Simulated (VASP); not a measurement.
Consider the following.

```
Mo
1.0
   -1.58000     1.55630     1.58000
    1.58000    -1.55630     1.58000
    1.58000     1.55630    -1.58000
Mo
1
Cartesian
  0.00000   0.00000   0.00000
```

Calculation: PBE GGA, VASP's PBE PAW potentials (set 64) (plane waves; VASP). Settings: 480 eV cut-off, 16×16×16 Γ-centred mesh, first-order Methfessel-Paxton smearing of 0.10 eV, potentials Mo_sv.

Q: What does the run give for the energy per atom (σ→0), pressure, band gap (on the k-mesh) with the smallest direct gap where there is one?

A: 
```yaml
band gap (on the k-mesh): none (metal, semimetal or under 0.01 eV)
energy per atom (σ→0): -10.934 eV/atom
pressure: 4.66 GPa
```

The absolute energy has meaning only against runs of the same code, potentials and settings.

The compound is Mo in the bcc structure. This cell was strained or had an atom moved on purpose.
